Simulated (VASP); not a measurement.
# MgAl4 (I4/mmm) in VASP: single point with LDA

Aim: the single point of MgAl4 with LDA.

Program: VASP 6.6.1. These are calculated values, not measurements. Logs are shortened: lines on timing, memory, paths and dates and some standing lists are left out, and cuts for length are marked.

### 1 The structure

It takes space group I4/mmm (No. 139, tetragonal). The conventional cell has a = 3.996 Å, b = 3.996 Å, c = 9.676 Å, α = 90.00°, β = 90.00°, γ = 90.00°. Mg (site symmetry 4/mmm) is surrounded by 16 Al at 3.05 to 3.14 Å. Around Al (site symmetry 4mm) lie 5 Al at 2.32 to 2.36 Å. Al (site symmetry -4m2) is surrounded by 4 Al at 2.36 Å.

The cell was built by a generator and needn't be a form met in nature.

### 2 Single point, LDA

The input, INCAR:

```
PREC = Accurate ; ENCUT = 520
EDIFF = 1E-6 ; ISMEAR = 0
SIGMA = 0.1 ; LREAL = False
LASPH = True ; NELM = 80
ALGO = Normal ; ISIF = 2
LWAVE = False ; LCHARG = False
NBANDS = 15
```

The input, KPOINTS:

```
Automatic mesh
0
Gamma
  6 6 6
```

The input, POSCAR:

```
MgAl4
1.0
   -1.9981100000      1.9981100000      4.8377600000
    1.9981100000     -1.9981100000      4.8377600000
    1.9981100000      1.9981100000     -4.8377600000
Mg Al
1 4
Direct
    0.0000000000      0.0000000000      0.0000000000
    0.3800000000      0.3800000000      0.0000000000
    0.6200000000      0.6200000000      0.0000000000
    0.7500000000      0.2500000000      0.5000000000
    0.2500000000      0.7500000000      0.5000000000
```

Potentials or basis: VASP PAW LDA potentials, release 64 (Mg, Al).

Started as:

```sh
$ cat potpaw_LDA.64/Mg/POTCAR potpaw_LDA.64/Al/POTCAR > POTCAR
$ mpirun -np 1 vasp_std > vasp.out
```

OUTCAR:

```text
PREC = Accurate
   ENCUT = 520
   EDIFF = 1E-6
   ISMEAR = 0
   LREAL = False
   LASPH = True
   NELM = 80
   ISIF = 2

 ion  position               nearest neighbor table
   1  0.000  0.000  0.000-   3 3.05   3 3.05   3 3.05   2 3.05   3 3.05   2 3.05   2 3.05   2 3.05
                             5 3.14   4 3.14   5 3.14   4 3.14   4 3.14   4 3.14   5 3.14   5 3.14
   2  0.380  0.380  0.000-   3 2.32   4 2.36   5 2.36   5 2.36   4 2.36   1 3.05   1 3.05   1 3.05
                             1 3.05
   3  0.620  0.620  0.000-   2 2.32   4 2.36   5 2.36   4 2.36   5 2.36   1 3.05   1 3.05   1 3.05
                             1 3.05
   4  0.750  0.250  0.500-   2 2.36   3 2.36   2 2.36   3 2.36   5 2.83   5 2.83   5 2.83   5 2.83
                             1 3.14   1 3.14   1 3.14   1 3.14
   5  0.250  0.750  0.500-   2 2.36   3 2.36   2 2.36   3 2.36   4 2.83   4 2.83   4 2.83   4 2.83
                             1 3.14   1 3.14   1 3.14   1 3.14

  LATTYP: Found a body centered tetragonal cell.
 ALAT       =     3.9962200000
 C/A-ratio  =     2.4211680038

  Lattice vectors:

 A1 = (  -1.9981100000,   1.9981100000,   4.8377600000)
 A2 = (   1.9981100000,  -1.9981100000,   4.8377600000)
 A3 = (   1.9981100000,   1.9981100000,  -4.8377600000)

Analysis of symmetry for initial positions (statically):
=====================================================================
 Subroutine PRICEL returns:
 Original cell was already a primitive cell.

 Routine SETGRP: Setting up the symmetry group for a
 body centered tetragonal supercell.

 Subroutine GETGRP returns: Found 16 space group operations
 (whereof 16 operations were pure point group operations)
 out of a pool of 16 trial point group operations.

The static configuration has the point symmetry D_4h.

Analysis of symmetry for dynamics (positions and initial velocities):
=====================================================================
 Subroutine PRICEL returns:
 Original cell was already a primitive cell.

 Routine SETGRP: Setting up the symmetry group for a
 body centered tetragonal supercell.

 Subroutine GETGRP returns: Found 16 space group operations
 (whereof 16 operations were pure point group operations)
 out of a pool of 16 trial point group operations.

The dynamic configuration has the point symmetry D_4h.

 Subroutine INISYM returns: Found 16 space group operations
 (whereof 16 operations are pure point group operations),
 and found     1 'primitive' translations

----------------------------------------------------------------------------------------

                                     Primitive cell

  volume of cell :      77.2579

  direct lattice vectors                    reciprocal lattice vectors
    -1.998110000  1.998110000  4.837760000     0.000000000  0.250236473  0.103353618
     1.998110000 -1.998110000  4.837760000     0.250236473  0.000000000  0.103353618
     1.998110000  1.998110000 -4.837760000     0.250236473  0.250236473  0.000000000

  length of vectors
     5.602571638  5.602571638  5.602571638     0.270740213  0.270740213  0.353887815

  position of ions in fractional coordinates (direct lattice)
     0.000000000  0.000000000  0.000000000
     0.380000000  0.380000000  0.000000000
     0.620000000  0.620000000  0.000000000
     0.750000000  0.250000000  0.500000000
     0.250000000  0.750000000  0.500000000

  ion indices of the primitive-cell ions
   primitive index   ion index
                 1           1
                 2           2
                 3           3
                 4           4
                 5           5

----------------------------------------------------------------------------------------

 KPOINTS: Automatic mesh

Automatic generation of k-mesh.
 Grid dimensions read from file:
 generate k-points for:    6    6    6

 Generating k-lattice:

  Cartesian coordinates                     Fractional coordinates (reciprocal lattice)
     0.000000000  0.041706079  0.017225603     0.166666667  0.000000000  0.000000000
     0.041706079  0.000000000  0.017225603     0.000000000  0.166666667  0.000000000
     0.041706079  0.041706079  0.000000000     0.000000000  0.000000000  0.166666667

  Length of vectors
     0.045123369  0.045123369  0.058981302

  Shift w.r.t. Gamma in fractional coordinates (k-lattice)
     0.000000000  0.000000000  0.000000000

 Subroutine IBZKPT returns following result:
 ===========================================

 Found     30 irreducible k-points:

 Following reciprocal coordinates:
            Coordinates               Weight
  0.000000  0.000000  0.000000      1.000000
  0.166667 -0.000000  0.000000      8.000000
  0.333333 -0.000000  0.000000      8.000000
  0.500000 -0.000000  0.000000      4.000000
  0.166667  0.166667  0.000000      8.000000
  0.333333  0.166667  0.000000     16.000000
[... 16 lines left out ...]
 -0.333333 -0.333333  0.166667      8.000000
 -0.166667 -0.333333  0.166667      8.000000
 [... further k-points ...]
   k-points           NKPTS =     30   k-points in BZ     NKDIM =     30   number of bands    NBANDS=     15
   number of dos      NEDOS =    301   number of ions     NIONS =      5
   total plane-waves  NPLWV =  74088
   dimension x,y,z NGX =    42 NGY =   42 NGZ =   42
   dimension x,y,z NGXF=    84 NGYF=   84 NGZF=   84
   ions per type =               1   4
   NGX,Y,Z   is equivalent  to a cutoff of  12.46, 12.46, 12.46 a.u.
   NGXF,Y,Z  is equivalent  to a cutoff of  24.93, 24.93, 24.93 a.u.
 SYSTEM =  unknown system
   PREC   = accura    normal or accurate (medium, high low for compatibility)
   ISTART =      0    job   : 0-new  1-cont  2-samecut
   ICHARG =      2    charge: 1-file 2-atom 10-const
   ISPIN  =      1    spin polarized calculation?
   LNONCOLLINEAR =      F non collinear calculations
   LSORBIT =      F    spin-orbit coupling
   LASPH  =      T    aspherical Exc in radial PAW
   ENCUT  =  520.0 eV  38.22 Ry    6.18 a.u.  10.42 10.42 10.42*2*pi/ulx,y,z
   NELM   =     80;   NELMIN=  2; NELMDL= -5     # of ELM steps
   EDIFF  = 0.1E-05   stopping-criterion for ELM
   LREAL  =      F    real-space projection
   EDIFFG = 0.1E-04   stopping-criterion for IOM
   NSW    =      0    number of steps for IOM
   IBRION =     -1    ionic relax: 0-MD 1-quasi-New 2-CG
   NFREE  =      0    steps in history (QN), initial steepest desc. (CG)
   ISIF   =      2    stress and relaxation
   ISYM   =      2    0-nonsym 1-usesym 2-fastsym
   POTIM  = 0.5000    time-step for ionic-motion
   TEBEG  =    0.0;   TEEND  =   0.0 temperature during run
   PSTRESS=    0.0 pullay stress
   NELECT =      14.0000    total number of electrons
   NUPDOWN=      -1.0000    fix difference up-down
   EMIN   =  10.00;   EMAX   =-10.00  energy-range for DOS
   EFERMI =   0.00;   METHOD = LEGACY
   ISMEAR =     0;   SIGMA  =   0.10  broadening in eV -4-tet -1-fermi 0-gaus
   EFERMI_NEDOS =   21; number of points for ismear=-14 and -15
   IALGO  =     38    algorithm
   IMIX   =      4    mixing-type and parameters
     AMIX     =   0.40;   BMIX     =  1.00
     AMIX_MAG =   1.60;   BMIX_MAG =  1.00
  volume/ion in A,a.u.               =      15.45       104.27
  Fermi-wavevector in a.u.,A,eV,Ry     =   0.926410  1.750661 11.676998  0.858235
  Thomas-Fermi vector in A             =   2.052369
   LORBIT       =      0    0 simple, 1 ext, 2 COOP (PROOUT), +10 PAW based schemes
   GGA     = CA    functional components
   LHFCALC =     F    Hartree Fock is set to
   AEXX    =    0.0000 exact exchange contribution
   IVDW    =     0    specifies the selected vdW correction
   LEPSILON=     F    determine dielectric tensor
   LRPA    =     F    only Hartree local field effects (RPA)
 non-spin polarized calculation
 Gauss-broadening in eV      SIGMA  =   0.10
  energy-cutoff  :      520.00
  volume of cell :       77.26
 maximum number of plane-waves:      2113
 NGX is ok and might be reduce to    42
   NGX = 21   NGY = 21   NGZ = 21

 number of electron      14.0000000 magnetization

 Free energy of the ion-electron system (eV)
  ---------------------------------------------------
  ext. energy  EPLUGINS =         0.00000000
  ---------------------------------------------------
  free energy    TOTEN  =       -16.09935931 eV

  energy without entropy =      -16.09012287  energy(sigma->0) =      -16.09474109

 E-fermi :   7.4807     XC(G=0): -10.3592

 val. band max:        7.4737232691   @ k =   0.5000   0.5000   0.0000
 cond. band min:       7.5016890831   @ k =  -0.3333   0.1667  -0.0000
 fundamental gap:      0.0279658139
 Fermi energy:         7.4807302240

 k-point     1 :       0.0000    0.0000    0.0000
  band No.  band energies     occupation
      1      -3.7318      2.00000
      2       2.4617      2.00000
      3       2.9205      2.00000
      4       4.9358      2.00000
      5       4.9358      2.00000
      6       6.8362      2.00000
      7       7.1659      1.99999
      8       7.3589      1.91521
      9       7.3589      1.91521
     10       8.3428      0.00000
     11       9.6972      0.00000
     12      12.5279      0.00000
     13      13.2569      0.00000
     14      13.2569      0.00000
     15      15.8676      0.00000

 k-point     2 :       0.1667   -0.0000    0.0000
  band No.  band energies     occupation
      1      -3.4459      2.00000
      2       1.9026      2.00000
      3       3.1573      2.00000
      4       3.9106      2.00000
      5       5.1081      2.00000
      6       5.6605      2.00000
      7       7.1462      2.00000
      8       7.6115      0.06445
      9       9.0215      0.00000
     10       9.3211      0.00000
     11      10.5502      0.00000
     12      11.4266      0.00000
     13      12.2015      0.00000
     14      14.4617      0.00000
     15      15.2058      0.00000

 k-point     3 :       0.3333   -0.0000    0.0000
  band No.  band energies     occupation
      1      -2.6008      2.00000
      2       0.6017      2.00000
      3       2.1556      2.00000
      4       3.6753      2.00000
      5       5.6423      2.00000
      6       5.8398      2.00000
      7       7.6656      0.00894
      8       7.6857      0.00375
      9       9.5607      0.00000
     10       9.6863      0.00000
     11      10.5743      0.00000
     12      11.8954      0.00000
     13      12.2907      0.00000
     14      13.0078      0.00000
     15      14.4970      0.00000

 k-point     4 :       0.5000   -0.0000    0.0000
  band No.  band energies     occupation
      1      -1.4149      2.00000
      2      -0.9998      2.00000
      3       2.3430      2.00000
      4       2.8758      2.00000
      5       6.3841      2.00000
      6       6.7978      2.00000
      7       7.1974      1.99994
      8       8.5703      0.00000
      9       8.5876      0.00000
     10       9.3376      0.00000
     11      10.6171      0.00000
     12      11.0591      0.00000
     13      12.5234      0.00000
     14      12.8283      0.00000
     15      15.7181      0.00000
[... 307 lines left out ...]
 k-point    22 :      -0.1667    0.5000    0.1667
  band No.  band energies     occupation
      1      -2.2421      2.00000
      2       0.0094      2.00000
      3       1.1607      2.00000
      4       4.8920      2.00000
      5       5.3790      2.00000
      6       7.1923      1.99995
      7       7.6256      0.04046
      8       8.1471      0.00000
      9       9.3161      0.00000
     10      10.2744      0.00000
     11      10.4516      0.00000
     12      11.8592      0.00000
     13      11.8708      0.00000
     14      12.4421      0.00000
     15      13.6154      0.00000

 k-point    23 :      -0.3333   -0.3333    0.1667
  band No.  band energies     occupation
      1      -2.7334      2.00000
      2       0.0676      2.00000
      3       2.8903      2.00000
      4       2.9707      2.00000
      5       6.5926      2.00000
      6       7.1446      2.00000
      7       7.7875      0.00001
      8       8.8347      0.00000
      9       8.8515      0.00000
     10       9.4735      0.00000
     11      10.8667      0.00000
     12      11.2697      0.00000
     13      12.4726      0.00000
     14      12.4790      0.00000
     15      13.0651      0.00000

 k-point    24 :      -0.1667   -0.3333    0.1667
  band No.  band energies     occupation
      1      -3.1817      2.00000
      2       0.4476      2.00000
      3       2.8427      2.00000
      4       4.8465      2.00000
      5       5.6803      2.00000
      6       6.7235      2.00000
      7       6.8455      2.00000
      8       8.4003      0.00000
      9       8.7439      0.00000
     10      10.0698      0.00000
     11      10.7813      0.00000
     12      11.6939      0.00000
     13      12.2534      0.00000
     14      12.8809      0.00000
     15      13.7112      0.00000

 [... further k-points ...]
[... 5 lines left out ...]
  --------------------------------------------------------------------------------------
  -------------------------------------------------------------------------------------
  Total       10.4603308     10.4603308     16.7940477      0.0000000     -0.0000000      0.0000000
  in kB      216.9266482    216.9266482    348.2754550      0.0000000     -0.0000000      0.0000000
  external PRESSURE =     260.7095838 kB  Pullay stress =       0.0000000 kB

 VOLUME and BASIS-vectors are now :
 -----------------------------------------------------------------------------
  energy-cutoff  :      520.00
  volume of cell :       77.26
      direct lattice vectors                 reciprocal lattice vectors
    -1.998110000  1.998110000  4.837760000     0.000000000  0.250236473  0.103353618
     1.998110000 -1.998110000  4.837760000     0.250236473  0.000000000  0.103353618
     1.998110000  1.998110000 -4.837760000     0.250236473  0.250236473  0.000000000

 POSITION                                       TOTAL-FORCE (eV/Angst)
 -----------------------------------------------------------------------------------
      0.00000      0.00000      0.00000         0.000000      0.000000     -0.000000
      0.00000      0.00000      3.67670        -0.000000     -0.000000      2.127455
      0.00000      0.00000      5.99882        -0.000000     -0.000000     -2.127455
      0.00000      1.99811      2.41888         0.000000      0.000000      0.000000
      1.99811      0.00000      2.41888         0.000000      0.000000     -0.000000
 -----------------------------------------------------------------------------------
    total drift:                                0.000000     -0.000000     -0.000000

  FREE ENERGIE OF THE ION-ELECTRON SYSTEM (eV)
  ---------------------------------------------------
  free  energy   TOTEN  =       -16.0993593142 eV

  energy  without entropy=      -16.0901228746  energy(sigma->0) =      -16.09474109
```

It took 26 s on 1 thread of Intel Xeon 6975P-C (Granite Rapids), shared host; peak memory 0.21 GiB.

What came out:

```
Free energy            : -16.0994 eV
Pressure               : 26.1 GPa
Largest force          : 2.127 eV/Å
Band gap on the k mesh : none (metal or under the smearing width)
```

Forces on the atoms (eV/Å):
```
Mg   0.000  0.000  0.000
Al   0.000  0.000  2.127
Al   0.000  0.000 -2.127
Al   0.000  0.000  0.000
Al   0.000  0.000  0.000
```

Caveat: the k mesh is coarse (spacing up to 0.37 Å⁻¹), so the values aren't converged; so large a pressure means that the cell lies far from this level's equilibrium, or that cutoff or potentials fall short; forces of over 1 eV/Å show positions far from the minimum, so gaps and moduli don't describe the material at rest.
